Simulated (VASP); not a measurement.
# RuF2 (Fm-3m) in VASP: notebook, part 2 of 2

VASP 6.6.1. The steps go on from the part before.

### 4 Single point, PBE+U, collinear spin, ferromagnetic start

This run uses another cell than the first one: it holds 3 atoms, not 6.

Input file INCAR:

```
SYSTEM = RuF2
ALGO     = Fast           ! electronic algorithm
EDIFF    = 1E-6           ! SCF threshold, eV
ENCUT    = 520            ! plane-wave cutoff, eV
GGA      = PE             ! functional
ISIF     = 2              ! what is computed and relaxed
ISMEAR   = 0              ! smearing method
ISPIN    = 2              ! spin polarisation
LASPH    = .TRUE.         ! aspherical terms in the spheres
LCHARG   = .TRUE.         ! write CHGCAR
LDAU     = .TRUE.         ! DFT+U
LDAUJ    = 0 0          
LDAUL    = 2 -1           ! shell
LDAUPRINT= 1            
LDAUTYPE = 2            
LDAUU    = 3 0            ! U, eV
LELF     = .TRUE.         ! ELF
LMAXMIX  = 4              ! l up to which the mixer works
LORBIT   = 11             ! projections on sites
LREAL    = .FALSE.        ! projectors in reciprocal space
LVHAR    = .TRUE.       
LWAVE    = .FALSE.        ! write WAVECAR
MAGMOM   = 1 0 0          ! initial moments
NELM     = 80             ! most SCF steps
NUPDOWN  = 1              ! fixed moment
PREC     = Accurate       ! precision mode
SIGMA    = 0.05           ! smearing width, eV
```

Input file KPOINTS:

```
k-points
0
G
  7 7 7
  0 0 0
```

Input file POSCAR:

```
RuF2
1.0
    0.0000000000      2.4087449400      2.4087449400
    2.4087449400      0.0000000000      2.4087449400
    2.4087449400      2.4087449400      0.0000000000
Ru F
1 2
Direct
    0.0000000000      0.0000000000      0.0000000000
    0.2500000000      0.2500000000      0.2500000000
    0.7500000000      0.7500000000      0.7500000000
```

Potentials or basis: VASP PAW PBE potentials, release 64 (Ru_pv, F).

Run with:

```
$ cat potpaw_PBE.64/Ru_pv/POTCAR potpaw_PBE.64/F/POTCAR > POTCAR
$ mpirun -np 1 vasp_std > vasp.out
```

OUTCAR:

```text
SYSTEM = RuF2
   EDIFF = 1E-6
   ENCUT = 520
   GGA = PE
   ISIF = 2
   ISMEAR = 0
   ISPIN = 2
   LASPH = .TRUE.
   LORBIT = 11
   LREAL = .FALSE.
   NELM = 80
   NUPDOWN = 1
   PREC = Accurate

 ion  position               nearest neighbor table
   1  0.000  0.000  0.000-   3 2.09   3 2.09   3 2.09   2 2.09   3 2.09   2 2.09   2 2.09   2 2.09

   2  0.250  0.250  0.250-   1 2.09   1 2.09   1 2.09   1 2.09
   3  0.750  0.750  0.750-   1 2.09   1 2.09   1 2.09   1 2.09

  LATTYP: Found a face centered cubic cell.
 ALAT       =     4.8174898800

  Lattice vectors:

 A1 = (   0.0000000000,   2.4087449400,   2.4087449400)
 A2 = (   2.4087449400,   0.0000000000,   2.4087449400)
 A3 = (   2.4087449400,   2.4087449400,   0.0000000000)

Analysis of symmetry for initial positions (statically):
=====================================================================
 Subroutine PRICEL returns:
 Original cell was already a primitive cell.
[... 1110 lines left out ...]
     18      20.4934      0.00000
     19      21.5149      0.00000

------------------------ aborting loop because EDIFF is reached ----------------------------------------

  FORCE on cell =-STRESS in cart. coord.  units (eV):
  Direction    XX          YY          ZZ          XY          YZ          ZX
  --------------------------------------------------------------------------------------
  -------------------------------------------------------------------------------------
  Total       11.5309236     11.5309236     11.5309236     -0.0000000      0.0000000     -0.0000000
  in kB      660.9555220    660.9555220    660.9555220     -0.0000000      0.0000000     -0.0000000
  external PRESSURE =     660.9555220 kB  Pullay stress =       0.0000000 kB

 VOLUME and BASIS-vectors are now :
 -----------------------------------------------------------------------------
  energy-cutoff  :      520.00
  volume of cell :       27.95
      direct lattice vectors                 reciprocal lattice vectors
     0.000000000  2.408744940  2.408744940    -0.207576980  0.207576980  0.207576980
     2.408744940  0.000000000  2.408744940     0.207576980 -0.207576980  0.207576980
     2.408744940  2.408744940  0.000000000     0.207576980  0.207576980 -0.207576980

 POSITION                                       TOTAL-FORCE (eV/Angst)
 -----------------------------------------------------------------------------------
      0.00000      0.00000      0.00000         0.000000      0.000000      0.000000
      1.20437      1.20437      1.20437         0.000000     -0.000000     -0.000000
      3.61312      3.61312      3.61312        -0.000000      0.000000      0.000000
 -----------------------------------------------------------------------------------
    total drift:                                0.000000      0.000000      0.000000

  FREE ENERGIE OF THE ION-ELECTRON SYSTEM (eV)
  ---------------------------------------------------
  free  energy   TOTEN  =       -10.7173170731 eV

  energy  without entropy=      -10.7132309382  energy(sigma->0) =      -10.71527401

 total charge

# of ion       s       p       d       tot
------------------------------------------
    1        0.209   6.190   6.169  12.568
    2        1.764   4.369   0.000   6.134
    3        1.764   4.369   0.000   6.134
--------------------------------------------------
tot          3.738  14.929   6.169  24.835

 magnetization (x)

# of ion       s       p       d       tot
------------------------------------------
    1        0.003   0.010   0.921   0.934
    2        0.009   0.006   0.000   0.015
    3        0.009   0.006   0.000   0.015
--------------------------------------------------
tot          0.022   0.021   0.921   0.964
```

OSZICAR:

```text
N       E                     dE             d eps       ncg     rms          rms(c)
DAV:   1     0.277000693752E+03    0.27700E+03   -0.17042E+04  1520   0.154E+03
DAV:   2    -0.115770174266E+01   -0.27816E+03   -0.27171E+03  1756   0.443E+02
DAV:   3    -0.105868627718E+02   -0.94292E+01   -0.93497E+01  1676   0.849E+01
DAV:   4    -0.106544461791E+02   -0.67583E-01   -0.67457E-01  1729   0.765E+00
DAV:   5    -0.106552100339E+02   -0.76385E-03   -0.76293E-03  1667   0.742E-01    0.257E+01
RMM:   6    -0.104600546673E+02    0.19516E+00   -0.30568E+00  1569   0.131E+01    0.166E+01
RMM:   7    -0.106214105938E+02   -0.16136E+00   -0.21645E-01  1619   0.447E+00    0.799E+00
RMM:   8    -0.107021751100E+02   -0.80765E-01   -0.46710E-02  1652   0.202E+00    0.158E+00
RMM:   9    -0.107159289383E+02   -0.13754E-01   -0.81899E-03  1674   0.851E-01    0.278E-01
RMM:  10    -0.107168450778E+02   -0.91614E-03   -0.15836E-03  1678   0.331E-01    0.121E-01
RMM:  11    -0.107171694630E+02   -0.32439E-03   -0.33699E-04  1675   0.185E-01    0.681E-02
RMM:  12    -0.107173112561E+02   -0.14179E-03   -0.11807E-04  1762   0.112E-01    0.387E-02
RMM:  13    -0.107173154639E+02   -0.42078E-05   -0.23942E-05  1737   0.421E-02    0.117E-02
RMM:  14    -0.107173168884E+02   -0.14245E-05   -0.12153E-05  1639   0.292E-02    0.565E-03
RMM:  15    -0.107173170731E+02   -0.18475E-06   -0.12057E-06  1117   0.920E-03
   1 F= -.10717317E+02 E0= -.10715274E+02  d E =-.408613E-02  mag=     1.0000
```

Run time: 32 s. Hardware: 1 thread of Intel Xeon Platinum 8375C at 2.90GHz (Ice Lake), shared host; peak memory 0.18 GiB.

What came out:

```
Free energy                                           : -10.7173 eV
Pressure                                              : 66.1 GPa
Net moment                                            : 1.00 μB per cell
Site moments                                          : Ru +0.93; F +0.01 μB
Valence electrons inside the program's atomic spheres : Ru 12.57; F 6.13
```

Eigenvalues of the final occupation matrices:
| site | spin | trace | eigenvalues |
| --- | --- | --- | --- |
| site 1 d | 1 | 3.57 | 0.60 0.60 0.60 0.89 0.89 |
| site 1 d | 2 | 2.65 | 0.29 0.29 0.29 0.89 0.89 |

Caveat: the pressure on the cell as given is tens of GPa; the total moment is fixed, so each spin has its own Fermi level. The state reached can hang on the start; a lower one may exist.
